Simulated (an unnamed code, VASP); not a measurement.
# WSe2 (armchair WSe2 ribbon N=6 bare edges): VASP beside the unnamed code

Aim: how closely do two programs agree when they are given the same cell, functional and k mesh? Of the first pair: The structure shown is the start of the unnamed-code relaxation below; VASP solves that cell, so the two are compared at the walk's first step.

Program: the unnamed code. Level of theory: plane waves, with VASP 6.6.1 beside it; PBE. Results are calculated unless marked as measured.

## Step 1: The starting structure

The cell holds 18 atoms: 6 W and 12 Se. Cell: a = 15.300 Å, b = 10.360 Å, c = 5.750 Å, α = 90.0°, β = 90.0°, γ = 90.0°. Vacuum lies along a and b. The structure's axis is c.

## Step 2: unnamed code: relaxation, PBE

The unnamed code runs on its default PAW (the set named soft_2) files.

The two programs are compared at the cell with which this relaxation starts, whose forces are those of its first step.

The input, input.yaml:

```yaml
crystal:
  lattice:
    - [15.3, 0.0, 0.0]
    - [0.0, 10.36, 0.0]
    - [0.0, 0.0, 5.7504086811]
  atoms:
    - { symbol: W, position: [0.22875817, 0.5, 0.0], spin: 0.3 }
    - { symbol: W, position: [0.445751634, 0.5, 0.0] }
    - { symbol: W, position: [0.662745098, 0.5, 0.0] }
    - { symbol: Se, position: [0.22875817, 0.662162162, 0.333333333] }
    - { symbol: Se, position: [0.22875817, 0.337837838, 0.333333333] }
    - { symbol: Se, position: [0.445751634, 0.662162162, 0.333333333] }
    - { symbol: Se, position: [0.445751634, 0.337837838, 0.333333333] }
    - { symbol: Se, position: [0.662745098, 0.662162162, 0.333333333] }
    - { symbol: Se, position: [0.662745098, 0.337837838, 0.333333333] }
    - { symbol: W, position: [0.337254902, 0.5, 0.5] }
    - { symbol: W, position: [0.554248366, 0.5, 0.5] }
    - { symbol: W, position: [0.77124183, 0.5, 0.5], spin: 0.3 }
    - { symbol: Se, position: [0.337254902, 0.662162162, 0.833333333] }
    - { symbol: Se, position: [0.337254902, 0.337837838, 0.833333333] }
    - { symbol: Se, position: [0.554248366, 0.662162162, 0.833333333] }
    - { symbol: Se, position: [0.554248366, 0.337837838, 0.833333333] }
    - { symbol: Se, position: [0.77124183, 0.662162162, 0.833333333] }
    - { symbol: Se, position: [0.77124183, 0.337837838, 0.833333333] }
magnetization:
  spin_polarized: true
kpoints:
  mp_grid: { grid: [1, 1, 14] }
scf:
  occupations: { method: fermi_dirac, width: 0.05 }
hamiltonian:
  xc: pbe
relax:
  cell: { fix: [a, b, alpha, beta, gamma] }
  max_steps: 45
  f_tol: 0.03
```

Command:

```
$ dft run input.yaml --threads 8 --pin off --max-ram 16384MiB --backend cpu --events-out ev --progress --plain --runs-dir out
```

Numbers of over 12 decimals in the logs are rounded to 6 here.

The program printed:

```text
Engine: dft, aarch64-unknown-linux-gnu
Pseudopotentials: kind: paw
Pseudopotential: W, paw, valence charge 14, recommended cutoff 420 eV (normal), W.paw
Pseudopotential: Se, paw, valence charge 16, recommended cutoff 420 eV (normal), Se.paw
Functional definition: PBE
  parameter kappa = 0.804
  parameter beta = 0.066725
  exchange = pbe_x(kappa = kappa, mu = beta*pi^2/3)
  correlation = pbe_c(beta = beta)
Crystal: 18 atoms, lattice volume = 911.486 Å³
Basis set: ecut = 420 eV, 17855 PW (Γ), exchange–correlation on 216×144×80 points (8 copies of the dense FFT grid, shifted against one another)
Bands: 166, of which v1, the nominal top of the filled ones, is band 138 counted from 1 (137 counted from 0)
Symmetry: 4 space group operations
Space group: Pmc21 (ITA 26), of the structure as read, at distance tolerance 9.7e-5 Å
Magnetic group: BNS 26.66 (UNI 164), of the structure as read, at distance tolerance 9.7e-5 Å
k-points: 8 of 14 (time reversal used)
Non-local potential: W, projectors of the file, l = 0: 3, l = 1: 2, l = 2: 2, l = 3: 1
Non-local potential: Se, projectors of the file, l = 0: 2, l = 1: 2, l = 2: 3, l = 3: 1
PAW form: soft (Blöchl's): semilocal exchange-correlation on the pseudo side does not see the compensation charge
PAW one-centre angular grid: W, 590 points (default); XC on 64 Gauss nodes
PAW one-centre angular grid: Se, 590 points (default); XC on 64 Gauss nodes
Initial density: superposition of atomic densities (neutral atoms: chi_scale 0, normalization atom)
Starting moments: Σ|m| = 0.6 μB on 2 of 18 sites
Initial wavefunctions: pseudopotential atomic-orbital guess
Functional: x = pbe(κ = 0.804, μ = 0.219515), c = pbe(β = 0.066725)
SCF iter   1: F=—  HF=-127942.120490 eV  |F-HF|=—  |Δ(HF+E_count)|=         —  Δρ=1.37e-2 (↑1.37e-2 ↓1.31e-2)  dr2=1.52e1  dr2_m=8.63e-3  M=0.043 μB ∫|m|=0.597 μB  β_m=0.30  ethr=3.10e-3  ⟨swp⟩=6.9  Hψ=9596  notcnv=0  defer=30
Mixer restart at iter 1: flushing history
preconditioner: auto → Resta (q_TF=auto, 2.236 Å⁻¹)  ε∞=3.5  [insulator: Δε(μ)=0.230 eV  Ē_g=8.074 eV  σ=0.050 eV  W_gap=0.81  n_scr=164 (ndim 8)  ℏωp=12.8 eV  f_vac=0.526  D(μ)=0.93/eV (n_scr^D=2)  ε∞_Penn≈3.5  vacuum switching on, ρ_ref=4.7e-3 e/Å³]
spin=Collinear: Resta preconditioning applied to the charge; magnetization (m = ρ↑ − ρ↓) channel mixes plain (no charge-response kernel on spin).
SCF iter   2: F=—  HF=-127939.649582 eV  |F-HF|=—  |Δ(HF+E_count)|=    2.47e0  Δρ=8.79e-3 (↑8.79e-3 ↓8.79e-3)  dr2=4.38e0  dr2_m=3.19e-3  M=0.142 μB ∫|m|=0.568 μB  β_m=0.44  ethr=3.10e-3  ⟨swp⟩=2.5  Hψ=3566  notcnv=0  defer=223
preconditioner: auto → LDOS  [metal: Δε(μ)=0.114 eV  Ē_g=7.918 eV  σ=0.050 eV  W_gap=0.49  n_scr=164 (ndim 8)  ℏωp=12.8 eV  f_vac=0.527  D(μ)=3.10/eV (n_scr^D=8)]
spin=Collinear: LDOS preconditioning applied to the charge; magnetization (m = ρ↑ − ρ↓) channel mixes plain (no charge-response kernel on spin).
SCF iter   3: F=—  HF=-127938.620029 eV  |F-HF|=—  |Δ(HF+E_count)|=    1.03e0  Δρ=3.28e-3 (↑3.25e-3 ↓3.28e-3)  dr2=2.93e-1  dr2_m=1.05e-3  M=0.210 μB ∫|m|=0.559 μB  β_m=0.49  ethr=1.59e-3  ⟨swp⟩=2.9  Hψ=3630  notcnv=0  defer=223
SCF iter   4: F=—  HF=-127938.723436 eV  |F-HF|=—  |Δ(HF+E_count)|=         —  Δρ=1.44e-3 (↑1.41e-3 ↓1.44e-3)  dr2=5.97e-2  dr2_m=1.86e-3  M=0.161 μB ∫|m|=0.419 μB  β_m=0.49  ethr=1.06e-4  ⟨swp⟩=2.2  Hψ=4435  notcnv=0  defer=231
SCF iter   5: F=—  HF=-127938.755638 eV  |F-HF|=—  |Δ(HF+E_count)|=   3.22e-2  Δρ=6.08e-4 (↑5.99e-4 ↓6.08e-4)  dr2=8.00e-3  dr2_m=5.62e-4  M=0.160 μB ∫|m|=0.414 μB  β_m=0.61  ethr=2.16e-5  ⟨swp⟩=2.0  Hψ=3500  notcnv=0  defer=231
SCF iter   6: F=—  HF=-127938.768008 eV  |F-HF|=—  |Δ(HF+E_count)|=   1.24e-2  Δρ=2.80e-4 (↑2.80e-4 ↓2.66e-4)  dr2=5.05e-3  dr2_m=9.33e-5  M=0.161 μB ∫|m|=0.403 μB  β_m=0.54  ethr=2.90e-6  ⟨swp⟩=2.2  Hψ=3873  notcnv=0  defer=231
SCF iter   7: F=—  HF=-127938.768317 eV  |F-HF|=—  |Δ(HF+E_count)|=   3.09e-4  Δρ=1.20e-4 (↑1.20e-4 ↓1.09e-4)  dr2=6.47e-4  dr2_m=3.39e-5  M=0.159 μB ∫|m|=0.398 μB  β_m=0.58  ethr=1.83e-6  ⟨swp⟩=2.0  Hψ=3330  notcnv=0  defer=231
SCF iter   8: F=—  HF=-127938.768522 eV  |F-HF|=—  |Δ(HF+E_count)|=   2.05e-4  Δρ=7.10e-5 (↑5.51e-5 ↓7.10e-5)  dr2=1.92e-4  dr2_m=1.36e-5  M=0.160 μB ∫|m|=0.398 μB  β_m=0.62  ethr=2.34e-7  ⟨swp⟩=2.0  Hψ=3379  notcnv=0  defer=231
SCF iter   9: F=—  HF=-127938.768607 eV  |F-HF|=—  |Δ(HF+E_count)|=   8.59e-5  Δρ=3.14e-5 (↑2.82e-5 ↓3.14e-5)  dr2=1.05e-5  dr2_m=5.60e-6  M=0.162 μB ∫|m|=0.399 μB  β_m=0.72  ethr=6.97e-8  ⟨swp⟩=2.0  Hψ=3867  notcnv=0  defer=231
[...]
Initial wavefunctions: pseudopotential atomic-orbital guess (no wavefunctions were taken with the density)
iter 1 solved again at ethr=1.87e-7 eV; its pass at ethr=3.10e-3 eV (dr2=5.15e-4 eV) is discarded
SCF iter   1: F=—  HF=-127940.436566 eV  |F-HF|=—  |Δ(HF+E_count)|=         —  Δρ=6.71e-6 (↑6.71e-6 ↓6.70e-6)  dr2=2.59e-7  dr2_m=4.41e-11  M=-0.000 μB ∫|m|=0.000 μB  β_m=0.65  ethr=1.87e-7  ⟨swp⟩=4.0  Hψ=17422  notcnv=0
[...]
SCF iter   9: F=-127940.436814 eV  HF=-127940.436814 eV  |F-HF|=1.16e-10  |Δ(HF+E_count)|=  5.82e-11  Δρ=3.89e-8 (↑3.89e-8 ↓3.00e-8)  dr2=1.46e-10  dr2_m=2.04e-13  M=-0.000 μB ∫|m|=0.000 μB  ethr=1.00e-12  ⟨swp⟩=2.2  Hψ=6244  notcnv=0
the starting moments were not kept: the SCF closed with an absolute magnetisation of 4.9e-6 μB, where they sum to 0.6 μB in size (2 sites). That is at most 0.1 of that sum. Measured as dr2_m measures the in/out step, that magnetisation stands 7.5e-13 eV from none, at or under the dr2_threshold of 1.8e-10 eV: it is no larger than a step whose dr2_m would equal this threshold.
SCF 8 converged in 9 iterations: F = -127940.436814 eV  dr2 = 1.46e-10
relax step   8: F+E_penalty+E_count = -127940.43681417 eV  Δ(F+E_penalty+E_count) = +7.033e-4 eV  max|allowed force component| = 1.940e-2 eV/Å  Δτ_max = 0.0000 Å  P = -0.001 GPa  Ω = 900.886 Å³  fix = [a, b, alpha, beta, gamma]  reactions: a -0.023, b +0.054 GPa  stress off target by 3.35e-2 GPa on what of the cell is left free  SCF on the basis re-selected at this cell (its energy is not comparable with the rows above)  (9 SCF iters)
basis re-selected at this cell: Δ(F+E_penalty+E_count) = +7.033e-4 eV, ΔP = +0.000 GPa vs the last step (what re-selecting the basis moved, of the pressure what is left beyond the Pulay correction that the steps carried, after the strain that the cell walked since its last selection, with what the two solves' SCF thresholds leave and, on support functions, any second-order correction that the steps lacked; it is no m [...]
SCF converged after 9 iterations
Magnetization: -0.0000 μB (138.0000 up, 138.0000 down)
Absolute magnetization: 0.0000 μB (∫|ρ↑−ρ↓|, with the PAW one-centre terms)
Spin contamination: 0.0000 ħ² per cell (⟨S²⟩ above its minimum at these occupations)
Per-site moments (μB) at R_I (Å): [(-6.792069051705168e-7, 1.008888), (1.9492732977705038e-7, 1.048629), (1.5787308102050987e-7, 1.036738), (1.5179753140594114e-7, 1.008888), (1.517975317327646e-7, 1.008888), (-1.849234789188207e-8, 1.048629), (-1.8492347559544985e-8, 1.048629), (2.3367641948072383e-9, 1.035992), (2.336764493734283e-9, 1.035992), (1.578730810660772e-7, 1.036738), (1.9492732964031025e-7, 1.048629), (-6.79206905160782e-7, 1.008888), (2.336764209181859e-9, 1.035992), (2.3367646107706298e-9, 1.035992), (-1.849234776512326e-8, 1.048629), (-1.8492347522371352e-8, 1.048629), (1.5179753122615225e-7, 1.008888), (1.5179753167003685e-7, 1.008888)]
Free energy (F): -127940.436814 eV
Harris-Foulkes:  -127940.436814 eV  (|F-HF|=1.16e-10)
Internal energy: -127940.420428 eV  (E = F + TS)
E sigma→0 (E₀):  -127940.428621 eV
Entropy (-TS):   -0.016387 eV (-0.910 meV/atom)
Fermi energy:    2.246017 eV
--- Per-component energies (eV) ---
  E_band       = -7935.298663
  E_kinetic    = 4115.461716
  E_local      = -113228.769492  (includes V_loc(G=0)·N_el)
  E_nonlocal   = -7137.417547
  E_hartree    = 54522.441271
  E_xc         = -2845.234602
  E_vxc        = -2601.313936  (∫ρ·V_xc dr)
  E_paw        = -74313.485727  (= ΣΔE_a)
  E_vpaw       = 1871.865170  (= ΣTr[D̂ρ^β])
  E_aug_tail   = -0.007437  (compensation charges beyond the density's cutoff)
  E_ewald      = 10946.591390
  E_smearing   = -0.016387  (= −TS)
  E_closure    = 0.000000  (closes the sum)
  Σ components = -127940.436814   (vs F -127940.436814, Δ=0.00e0)
--- Forces (eV/Å), atoms counted from 1 ---
  atom   1  W      0.00907293    -0.00000000    -0.00672690
  atom   2  W     -0.01782127    -0.00000000    -0.00221678
  atom   3  W      0.01230656     0.00000000     0.01939594
  atom   4  Se     0.01328742    -0.00086581    -0.00146775
  atom   5  Se     0.01328742     0.00086581    -0.00146775
  atom   6  Se     0.00017207    -0.00641774     0.00039964
  atom   7  Se     0.00017207     0.00641774     0.00039964
  atom   8  Se     0.01121235    -0.00238053    -0.00415951
  atom   9  Se     0.01121235     0.00238053    -0.00415951
  atom  10  W     -0.01230656     0.00000000     0.01939594
  atom  11  W      0.01782127    -0.00000000    -0.00221678
  atom  12  W     -0.00907293    -0.00000000    -0.00672690
  atom  13  Se    -0.01121235    -0.00238053    -0.00415951
  atom  14  Se    -0.01121235     0.00238053    -0.00415951
  atom  15  Se    -0.00017207    -0.00641774     0.00039964
  atom  16  Se    -0.00017207     0.00641774     0.00039964
  atom  17  Se    -0.01328742    -0.00086581    -0.00146775
  atom  18  Se    -0.01328742     0.00086581    -0.00146775
  max |Σ_I F_I| component: 5.94e-6 eV/Å
--- Stress (GPa, compression-positive) ---
       -0.022521       0.000000      -0.000000
        0.000000       0.053566      -0.000000
       -0.000000      -0.000000      -0.033493
  P = ⅓ Tr σ = -0.0008 GPa (-0.008 kbar)
--- Relaxed structure (7 steps of the walk, 7 accepted, 1 SCFs on fresh bases) ---
  F+E_penalty+E_count = -127940.43681417 eV   max|allowed force component| = 1.940e-2 eV/Å   (the final SCF, on the basis selected at the relaxed cell)
  cell:  # Å, volume = 900.8860 Å³
    - [15.3, 0, 0]
    - [0, 10.36, 0]
    - [0, 0, 5.683536]
  atoms:
    - { symbol: W, position: [0.259844, 0.5, 0.030165] }
    - { symbol: W, position: [0.442387, 0.5, -0.010131] }
    - { symbol: W, position: [0.670810, 0.5, 0.020751] }
    - { symbol: Se, position: [0.220768, 0.661324, 0.326214] }
    - { symbol: Se, position: [0.220768, 0.338676, 0.326214] }
    - { symbol: Se, position: [0.442353, 0.656687, 0.334086] }
    - { symbol: Se, position: [0.442353, 0.343313, 0.334086] }
    - { symbol: Se, position: [0.661314, 0.678409, 0.319307] }
    - { symbol: Se, position: [0.661314, 0.321591, 0.319307] }
    - { symbol: W, position: [0.329190, 0.5, 0.520751] }
    - { symbol: W, position: [0.557613, 0.5, 0.489869] }
    - { symbol: W, position: [0.740156, 0.5, 0.530165] }
    - { symbol: Se, position: [0.338686, 0.678409, 0.819307] }
    - { symbol: Se, position: [0.338686, 0.321591, 0.819307] }
    - { symbol: Se, position: [0.557647, 0.656687, 0.834086] }
    - { symbol: Se, position: [0.557647, 0.343313, 0.834086] }
    - { symbol: Se, position: [0.779232, 0.661324, 0.826214] }
    - { symbol: Se, position: [0.779232, 0.338676, 0.826214] }
```

It took 9.6 min on 8 threads of Arm Neoverse V1, shared host; peak memory 5.5 GiB.

(Part 1 of 3 ends here.)

[Lines on the potential files, build, host, timing and source positions are cut from VASP's logs without a mark.]

[Logs are printed without paths, hosts, clocks, repeated set-up lines and the standing remarks that a program may print on its own settings, such as how far it seeks lower states.]

[Hosts, paths, dates, database ids (printed as entryN), source tags and the programs' standing remarks are cut or masked in the printed files.]

[VASP runs that did not converge can be left out without a line of their own.]
